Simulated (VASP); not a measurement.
# NiO: structure and properties in VASP

Aim: relax NiO, then compute properties on the relaxed cell. The steps: magnetic order: ferromagnetic, magnetic order: antiferromagnetic, q = (0, 0, 1/2), magnetic order: antiferromagnetic, q = (1/2, 1/2, 0), the orders side by side, full relaxation (PBE + D3(BJ) + U), density, ELF and potential (PBE + D3(BJ) + U), band structure (PBE + D3(BJ) + U), density of states (PBE + D3(BJ) + U), vibrations at Γ (PBE + D3(BJ) + U), optical spectrum (PBE + D3(BJ) + U), core levels (PBE + D3(BJ) + U) and a single point (PBE + D3(BJ) + U), changed input. The start is a cell from a database of measured crystal structures.

Method: PBE with D3(BJ), DFT+U (Ni d 5 eV), spin-polarised from a ferromagnetic start (one magnetic atom a cell); plane waves and PAW (Ni, O), in the first sound run; inputs show where later runs differ, in VASP 6.6.1.

Most raw output is cut from this account.

### Step 1. Starting point

It takes space group Fm-3m (No. 225, cubic). The conventional cell has a = 4.172 Å, b = 4.172 Å, c = 4.172 Å, α = 90.00°, β = 90.00°, γ = 90.00°. Nearest to Ni lie 6 O at 2.09 Å. O has 6 Ni at 2.09 Å nearest. Farther neighbours and most contacts between anions are not listed.

### Step 2. Magnetic order: ferromagnetic

The properties of a magnet depend on its order, so a few collinear patterns are compared first on the cell as listed, beginning with all moments parallel. PBE, the usual starting point, adds the gradient of the density. A dispersion term adds the long-range attraction that semilocal functionals lack. D3 with Becke-Johnson damping keeps a finite attraction at short range. A Hubbard U penalises fractional filling of the localised shell, which semilocal functionals favour.

The input, INCAR:

```
SYSTEM = NiO
PREC = Accurate
ENCUT = 520
EDIFF = 1E-06
NELM = 100
ISMEAR = 0
SIGMA = 0.05
LREAL = .FALSE.
ALGO = Normal
GGA = PE
IVDW = 12
NBANDS = 16
ISPIN = 2
MAGMOM = 1 0
LDAU = .TRUE.
LDAUTYPE = 2
LDAUL = 2 -1
LDAUU = 5 0
LDAUJ = 0 0
LDAUPRINT = 1
LASPH = .TRUE.
LMAXMIX = 4
LORBIT = 11
LWAVE = .FALSE.
LCHARG = .FALSE.
KPAR = 4
ISIF = 2
```

The input, POSCAR:

```
NiO
1.0
    0.0000000000      2.0859016414      2.0859016414
    2.0859016414      0.0000000000      2.0859016414
    2.0859016414      2.0859016414      0.0000000000
Ni O
1 1
Direct
    0.0000000000      0.0000000000      0.0000000000
    0.5000000000      0.5000000000      0.5000000000
```

The input, KPOINTS:

```
Automatic mesh
0
Gamma
9 9 9
0 0 0
```

Potentials, in the order of the species: Ni and O (PBE family, release 64).

Command:

```console
$ mpirun -np 4 vasp_std
```

Run time: 5.4 s. Hardware: 4 MPI ranks of Intel Xeon 6975P-C (Granite Rapids), shared host; peak memory 0.62 GiB.

The gap is read on the k-mesh alone, so it is an upper bound where the band edges lie off the mesh. Direct gaps are counted within one spin. The valence top and the conduction bottom belong to opposite spins.

This step gave:

```yaml
scf_cycles: 15
electrons: 16
bands: 16
irreducible_k_points: 35
symmetry_operations: 48
free_energy_toten: -10.87 eV
fermi_energy: 7.349 eV
pressure: 1.495 GPa
moment_of_the_cell_from_the_last_line_of_the_log: 2 μB
metallic: no
valence_top_at_k: 0.4444, 0, 0
conduction_bottom_at_k: 0, 0, 0
least_direct_gap_on_the_k_mesh_within_one_spin: 3.160 eV
gap_on_the_k_mesh: 1.917 eV
```

Spin moment in the PAW sphere by atom:

```
atom  spin moment in the PAW sphere (μB)
 Ni1                                1.78
  O2                                0.20
```

The run ends ferromagnetic with a largest moment of 1.78 μB, and the mesh shows a gap of 1.92 eV.

### Step 3. Magnetic order: antiferromagnetic, q = (0, 0, 1/2)

This step: PBE with D3(BJ), DFT+U (Ni d 5 eV), spin-polarised from an antiferromagnetic start; plane waves and PAW (Ni, O) (VASP 6.6.1).

System of this step: NiO. It takes space group Fm-3m (No. 225, cubic). The conventional cell has a = 4.172 Å, b = 4.172 Å, c = 4.172 Å, α = 90.00°, β = 90.00°, γ = 90.00°. Ni has 6 O at 2.09 Å nearest. Nearest to O lie 6 Ni at 2.09 Å. Farther neighbours and most contacts between anions are not listed.

Next, a pattern with opposite moments, which needs a doubled cell; q is given in the reciprocal vectors of the primitive cell.

INCAR, as its differences from that of step 2:

```diff
@@ -11,5 +11,5 @@
 IVDW = 12
-NBANDS = 16
+NBANDS = 24
 ISPIN = 2
-MAGMOM = 1 0
+MAGMOM = 1 -1 0 0
 LDAU = .TRUE.
```

The input, POSCAR:

```
NiO
1.0
    0.0000000000      2.0859016414      2.0859016414
    2.0859016414      0.0000000000      2.0859016414
    4.1718032828      4.1718032828      0.0000000000
Ni O
2 2
Direct
    0.0000000000      0.0000000000      0.0000000000
    0.0000000000      0.0000000000      0.5000000000
    0.5000000000      0.5000000000      0.2500000000
    0.5000000000      0.5000000000      0.7500000000
```

KPOINTS is that of step 2.

Command:

```console
$ mpirun -np 4 vasp_std
```

Elapsed: 21 s, on 4 MPI ranks; peak memory 1.1 GiB.

This step gave:

- SCF cycles: 16
- electrons: 32
- bands: 24
- irreducible k-points: 85
- symmetry operations: 12
- free energy (TOTEN): -21.94 eV
- Fermi energy: 6.714 eV
- pressure: -1.024 GPa
- valence top at k: 0, 0, 0.4444
- conduction bottom at k: 0.2222, 0.2222, 0
- least direct gap at k: -0.1111, 0, 0.3333
- gap on the k-mesh: 3.161 eV
- least direct gap on the k-mesh: 3.582 eV

Spin moment in the PAW sphere by atom:

```
atom  spin moment in the PAW sphere (μB)
 Ni1                                1.69
 Ni2                               -1.69
  O3                                0.00
  O4                                0.00
```

The energy lies -51.6 meV an atom from the first pattern. The run ends antiferromagnetic with a largest moment of 1.69 μB, and the mesh shows a gap of 3.16 eV.

### Step 4. Magnetic order: antiferromagnetic, q = (1/2, 1/2, 0)

INCAR is that of step 3.

The input, POSCAR:

```
NiO
1.0
    0.0000000000      4.1718032828      4.1718032828
    2.0859016414      2.0859016414      4.1718032828
    2.0859016414      2.0859016414      0.0000000000
Ni O
2 2
Direct
    0.0000000000      0.0000000000      0.0000000000
    0.5000000000      0.0000000000      0.0000000000
    0.0000000000      0.5000000000      0.5000000000
    0.5000000000      0.5000000000      0.5000000000
```

KPOINTS is that of step 3.

Command:

```console
$ mpirun -np 4 vasp_std
```

Run time: 27 s. Hardware: 4 MPI ranks; peak memory 1.2 GiB.

Numbers from this step:

```
SCF cycles                     : 15
irreducible k-points           : 75
symmetry operations            : 16
free energy (TOTEN)            : -21.71 eV
Fermi energy                   : 7.419 eV
pressure                       : 1.642 GPa
valence top at k               : 0, 0.4444, 0
conduction bottom at k         : 0.4444, 0.4444, 0
least direct gap at k          : 0.4444, -0.3333, 0.2222
gap on the k-mesh              : 2.042 eV
least direct gap on the k-mesh : 2.663 eV
```

Spin moment in the PAW sphere by atom:

```
atom  spin moment in the PAW sphere (μB)
 Ni1                                1.80
 Ni2                               -1.80
  O3                               -0.07
  O4                                0.07
```

The energy lies +5.7 meV an atom from the first pattern. The run ends antiferromagnetic with a largest moment of 1.80 μB, and the mesh shows a gap of 2.04 eV.

### Step 5. The orders side by side

This step: collinear orders at PBE, DFT+U (Ni d 5 eV); plane waves and PAW (VASP 6.6.1).

No new run; the numbers come from the runs before.

Patterns, by row:

```
                               start  atoms  energy less that of the first (meV/atom)  largest site moment (μB)          end state
                       ferromagnetic      2                                         0                      1.78      ferromagnetic
  antiferromagnetic, q = (0, 0, 1/2)      4                                     -51.6                      1.69  antiferromagnetic
antiferromagnetic, q = (1/2, 1/2, 0)      4                                       5.7                       1.8  antiferromagnetic
```

The session goes on in the lowest magnetic state found: antiferromagnetic, q = (0, 0, 1/2). The next one lies 51.6 meV an atom higher.

### Step 6. Full relaxation (PBE + D3(BJ) + U)

This step: PBE with D3(BJ), DFT+U (Ni d 5 eV), spin-polarised from an antiferromagnetic start; plane waves and PAW (Ni, O) (VASP 6.6.1).

Properties are meant for the cell that this level of theory prefers, so cell and atoms are relaxed first (ISIF = 3) until forces and stress are small; EDIFFG sets the threshold.

INCAR, as its differences from that of step 4:

```diff
@@ -13,3 +13,3 @@
 ISPIN = 2
-MAGMOM = 1 -1 0 0
+MAGMOM = 1.69 -1.69 0 0
 LDAU = .TRUE.
@@ -26,2 +26,5 @@
 KPAR = 4
-ISIF = 2
+IBRION = 2
+NSW = 60
+ISIF = 3
+EDIFFG = -0.01
```

The input, POSCAR:

```
NiO
1.0
    0.0000000000      2.0859016414      2.0859016414
    2.0859016414      0.0000000000      2.0859016414
    4.1718032828      4.1718032828      0.0000000000
Ni O
2 2
Direct
    0.0000000000      0.0000000000      0.0000000000
    0.0000000000      0.0000000000      0.5000000000
    0.5000000000      0.5000000000      0.2500000000
    0.5000000000      0.5000000000      0.7500000000
```

KPOINTS is that of step 4.

Command:

```console
$ mpirun -np 4 vasp_std
```

Wall time 43 s (4 MPI ranks); peak memory 1.1 GiB; 2.8 min of CPU time.

The magnetic order is the lowest of the few collinear ones that converged above; longer or canted patterns were not tried. The cell is doubled for it, so bands and modes from the zone boundary of the chemical cell fold onto Γ and the labels are those of the larger cell. The run keeps the 12 symmetry operations of its start, so it cannot find a distortion of lower symmetry.

The steps of the relaxation:

```
step  energy less that of the first step (eV)  largest force (eV/Å)  pressure (GPa)  volume (Å³)
   1                                   0.0000                0.0000           -1.02        36.30
   2                                  -0.0002                0.0000            0.94        36.00
   3                                  -0.0005                0.0000            0.09        36.13
```

```
     cell as run  before  after  change
           a (Å)   2.950  2.946  -0.1 %
           b (Å)   2.950  2.946  -0.1 %
           c (Å)   5.900  5.890  -0.2 %
volume (Å³/atom)    9.08   9.03  -0.5 %
```

The relaxed structure:

```xyz
4
Lattice="0.0000 2.0829 2.0829 2.0829 0.0000 2.0829 4.1646 4.1646 0.0012" Properties=species:S:1:pos:R:3 pbc="T T T"
Ni    0.0000    0.0000    0.0000
Ni    2.0823    2.0823    0.0006
O     2.0826    2.0826    2.0832
O     4.1649    4.1649    2.0839
```

This step gave:

```yaml
irreducible_k_points: 85
symmetry_operations: 12
free_energy_toten: -21.94 eV
fermi_energy: 6.771 eV
pressure: 0.09405 GPa
valence_top_at_k: 0, 0, 0.4444
conduction_bottom_at_k: 0.2222, 0.2222, 0
least_direct_gap_at_k: -0.1111, 0, 0.3333
scf_cycles_over_all_ionic_steps: 31
gap_on_the_k_mesh: 3.168 eV
least_direct_gap_on_the_k_mesh: 3.590 eV
```

Spin moment in the PAW sphere by atom:

```
atom  spin moment in the PAW sphere (μB)
 Ni1                                1.69
 Ni2                               -1.69
  O3                                0.00
  O4                                0.00
```

It ends with forces that vanish by symmetry and a pressure of 0.09 GPa.

### Step 7. Density, ELF and potential (PBE + D3(BJ) + U)

The relaxed cell gets a fresh self-consistent run, on a basis set for its own volume, to fix the density and to check the remaining stress.

INCAR, as its differences from that of step 6:

```diff
@@ -24,7 +24,5 @@
 LWAVE = .FALSE.
-LCHARG = .FALSE.
-KPAR = 4
-IBRION = 2
-NSW = 60
-ISIF = 3
-EDIFFG = -0.01
+LCHARG = .TRUE.
+ISIF = 2
+LELF = .TRUE.
+LVHAR = .TRUE.
```

The input, POSCAR:

```
NiO
1.0
    0.0000000000      2.0829255300      2.0829255300
    2.0829255300      0.0000000000      2.0829255300
    4.1646130828      4.1646130828      0.0012379773
Ni O
2 2
Direct
    0.0000000000      0.0000000000      0.0000000000
    0.0000000000      0.0000000000      0.5000000000
    0.5000000000      0.5000000000      0.2500000000
    0.5000000000      0.5000000000      0.7500000000
```

KPOINTS is that of step 6.

Command:

```console
$ mpirun -np 4 vasp_std
```

It took 23 s on 4 MPI ranks; peak memory 0.66 GiB.

With spin, VASP writes an ELF for each channel.

Numbers from this step:

* SCF cycles: 16
* Fermi energy: 6.775 eV
* pressure: 0.01733 GPa
* gap on the k-mesh: 3.169 eV

Valence electrons inside each PAW sphere by angular momentum. Sphere charges, by row:

```
atom  s (e)  p (e)  d (e)  tot (e)
 Ni1  0.342  0.425   8.25    9.018
 Ni2  0.342  0.425   8.25    9.018
  O3  1.551  3.469      0    5.021
  O4  1.551  3.469      0    5.021
```

Spin density in the ac plane at fractional y = 0.000, with atoms of Ni within 0.2 Å of it.

Ten even steps from '_' (-3.2 e/Å³) to '@' (3.2 e/Å³):
```
@@@@##**++++++======++++++**##
######**++++++========++++++**
++****++++++++==========++++++
++++++++++++++============++++
++++++++++++++==============++
++++++++++++++======++++++====
================++++++++++++++
++==============++++++++++++++
==++++======++++++============
====++++++++++++++============
======++++++++++++============
========++++++++++========----
::--======++++++++======--::::
__::--======++++++======--::__
____::======++++++++======::__
____::--======++++++======--::
::::::--======++++++++======--
==----========++++++++++======
==============++++++++++++====
==============++++++++++++++==
==============++++++======++++
++++++++++++++++==============
==++++++++++++++==============
++====++++++======++++++++++++
++++==============++++++++++++
++++++============++++++++++++
++++++++==========++++++++****
##**++++++========++++++**####
@@##**++++++======++++++**##@@
@@@@##++++++========++++++##@@
```
Columns run along a (2.9 Å), rows up along c (5.9 Å). Atoms in or near the plane, at fractional coordinates: Ni at (0.00, 0.00), Ni at (0.00, 0.50).

Electrostatic potential energy in the ac plane at fractional y = 0.000, with atoms of Ni within 0.2 Å of it. With pseudopotentials it is smooth inside the atoms' cores, unlike the true potential.

Ten even steps from '0' (-92 eV) to '9' (3 eV):
```
000478999998740
101478999999874
544578999999987
877788999999998
988889999999999
999999999999999
999999999999999
999999999999999
999999999999999
999999999998888
889999999988777
578999999987544
147899999987410
004789999987400
001589999998510
000478999998740
101478999999874
544578999999987
877788999999998
988889999999999
999999999999999
999999999999999
999999999999999
999999999999999
999999999998888
889999999988777
578999999987544
147899999987410
004789999987400
001589999998510
```
Columns run along a (2.9 Å; values clipped at the 3rd and 97th percentile), rows up along c (5.9 Å). Atoms in or near the plane, at fractional coordinates: Ni at (0.00, 0.00), Ni at (0.00, 0.50).

Valence density in the ac plane at fractional y = 0.000, with atoms of Ni within 0.2 Å of it. It is the smooth field of the valence electrons, not physical close to the nuclei.

Ten even steps from '_' (0 e/Å³) to '@' (14 e/Å³):
```
%%%%**--__________________--**
++**++--..________________..--
::----::______________________
____..________________________
______________________________
______________________________
______________________________
______________________________
______________________________
______________________________
__________________________..__
::______________________::----
++--..________________..--++**
%%**--__________________--**%%
@@%%++::________________::++%%
%%%%**--__________________--**
++**++--..________________..--
::----::______________________
____..________________________
______________________________
______________________________
______________________________
______________________________
______________________________
______________________________
__________________________..__
::______________________::----
++--..________________..--++**
%%**--__________________--**%%
@@%%++::________________::++%%
```
Columns run along a (2.9 Å), rows up along c (5.9 Å). Atoms in or near the plane, at fractional coordinates: Ni at (0.00, 0.00), Ni at (0.00, 0.50).

In this run the pressure is 0.02 GPa, small enough to go on.

### Step 8. Band structure (PBE + D3(BJ) + U)

The mesh alone shows little of the dispersion and can miss band extrema, so KPOINTS_OPT adds a path through the symmetry points after the self-consistent cycle.

INCAR, as its differences from that of step 7:

```diff
@@ -11,5 +11,5 @@
 IVDW = 12
-NBANDS = 24
+NBANDS = 32
 ISPIN = 2
-MAGMOM = 1.69 -1.69 0 0
+MAGMOM = 1.688 -1.688 0 0
 LDAU = .TRUE.
@@ -24,5 +24,3 @@
 LWAVE = .FALSE.
-LCHARG = .TRUE.
-ISIF = 2
-LELF = .TRUE.
-LVHAR = .TRUE.
+LCHARG = .FALSE.
+KPAR = 4
```

POSCAR is that of step 7.

KPOINTS is that of step 7.

The input, KPOINTS_OPT:

```
Line mode
16
Line-mode
Reciprocal
  0.00000000   0.00000000   0.00000000 GAMMA
  0.00000000   0.50000000   0.50000000 L

  0.00000000   0.50000000   0.50000000 L
 -0.37503717   0.31248141   0.12496283 B1

 -0.31248141   0.31248141   0.50000000 B
  0.00000000   0.00000000   0.50000000 Z

  0.00000000   0.00000000   0.50000000 Z
  0.00000000   0.00000000   0.00000000 GAMMA

  0.00000000   0.00000000   0.00000000 GAMMA
 -0.34375929   0.34375929   0.00000000 X

 -0.34375929   0.31248141   0.31248141 Q
 -0.50000000   0.00000000   0.00000000 F

 -0.50000000   0.00000000   0.00000000 F
 -0.46872212   0.00000000   0.18751859 P1

 -0.46872212   0.00000000   0.18751859 P1
  0.00000000   0.00000000   0.50000000 Z

  0.00000000   0.50000000   0.50000000 L
  0.00000000   0.46872212   0.81248141 P
```

Command:

```console
$ mpirun -np 4 vasp_std
```

Elapsed: 49 s, on 4 MPI ranks; peak memory 1.6 GiB; 3.1 min of CPU time.

Within 0.02 Å the cell has space group Fm-3m; at a tight tolerance the distortion that goes with the magnetic order makes it R-3m.

Numbers from this step:

* bands: 32
* Fermi energy: 6.816 eV
* pressure: 0.01717 GPa
* least gap on mesh and path: 3.153 eV
* least direct gap on mesh and path: 3.590 eV
* valence top at k: 0, 0, 0.5

Both spin channels agree. Electronic bands along the path, in eV, zero at the valence-band top; v1 is the highest filled band, c1 the lowest empty one:

```
          point     v4     v3     v2     v1    c1    c2     c3     c4
              Γ  -1.00  -0.99  -0.81  -0.81  3.35  3.92   3.93   7.26
0.47 of the way  -1.64  -1.23  -0.69  -0.46  3.46  3.84   6.13   9.65
              L  -1.58  -1.47  -1.10  -0.56  3.79  3.82   9.13   9.39
0.47 of the way  -1.59  -1.42  -1.13  -1.08  3.68  3.93   9.97  10.11
             B1  -1.73  -1.60  -1.00  -0.80  3.81  3.89  10.04  10.22
      jump to B  -1.73  -1.60  -1.00  -0.80  3.81  3.89  10.04  10.22
0.47 of the way  -1.74  -1.34  -0.84  -0.51  3.48  3.77   8.30   8.37
              Z  -1.50  -1.50   0.00   0.00  3.73  3.73   6.04   6.16
0.53 of the way  -1.34  -1.34  -0.33  -0.33  3.84  3.84   4.28   7.14
              Γ  -1.00  -0.99  -0.81  -0.81  3.35  3.92   3.93   7.26
0.53 of the way  -1.85  -1.26  -0.89  -0.58  3.48  4.03   7.20  10.62
              X  -1.72  -1.57  -1.04  -0.85  3.81  3.89  10.18  10.36
      jump to Q  -1.72  -1.57  -1.04  -0.85  3.81  3.89  10.18  10.36
0.47 of the way  -1.93  -1.57  -0.72  -0.64  3.81  4.13   8.44   8.71
              F  -2.17  -1.51  -0.70  -0.53  4.08  4.25   7.26   7.88
0.53 of the way  -2.01  -1.50  -0.71  -0.57  4.07  4.18   7.43   7.95
             P1  -1.82  -1.49  -0.73  -0.66  4.03  4.04   7.82   8.13
0.47 of the way  -1.42  -1.15  -0.85  -0.65  3.30  3.97   7.77   8.03
              Z  -1.50  -1.50   0.00   0.00  3.73  3.73   6.04   6.16
      jump to L  -1.58  -1.47  -1.10  -0.56  3.79  3.82   9.13   9.39
0.53 of the way  -1.64  -1.48  -0.91  -0.65  3.88  3.89   8.62   8.78
              P  -1.82  -1.49  -0.73  -0.66  4.03  4.04   7.82   8.13
```

Of the projections kept (Ni, O), the largest for each band there; the rest of the weight can lie on other orbitals:

```
point       v4       v3       v2       v1       c1       c2       c3       c4
    Γ   O 0.95   O 0.95  Ni 0.57  Ni 0.57  Ni 0.60  Ni 0.81  Ni 0.81  Ni 0.75
    L  Ni 0.77  Ni 0.86  Ni 0.51   O 0.62  Ni 0.89  Ni 0.91  Ni 0.65  Ni 0.65
   B1  Ni 0.84  Ni 0.81  Ni 0.57   O 0.52  Ni 0.91  Ni 0.89  Ni 0.78  Ni 0.77
    B  Ni 0.84  Ni 0.81  Ni 0.57   O 0.52  Ni 0.91  Ni 0.89  Ni 0.78  Ni 0.77
    Z  Ni 0.51  Ni 0.51   O 0.72   O 0.72  Ni 0.83  Ni 0.83   O 0.51   O 0.51
    Γ   O 0.95   O 0.95  Ni 0.57  Ni 0.57  Ni 0.60  Ni 0.81  Ni 0.81  Ni 0.75
```

The path finds the gap of the mesh within 0.02 eV, so the mesh comes close to both band edges.

(Continued in part 2 of 2.)

[Lines on the potential files, build, host, timing and source positions are cut from VASP's logs without a mark.]

[Logs are printed without paths, hosts, clocks, repeated set-up lines and the standing remarks that a program may print on its own settings, such as how far it seeks lower states.]

[Hosts, paths, dates, database ids (printed as entryN), source tags and the programs' standing remarks are cut or masked in the printed files.]

[A measured line is paired with the nearest computed mode of its activity, which favours agreement.]

[In band tables of VASP the shares of atoms and orbitals are scaled to a sum of 1 inside the atoms' spheres.]
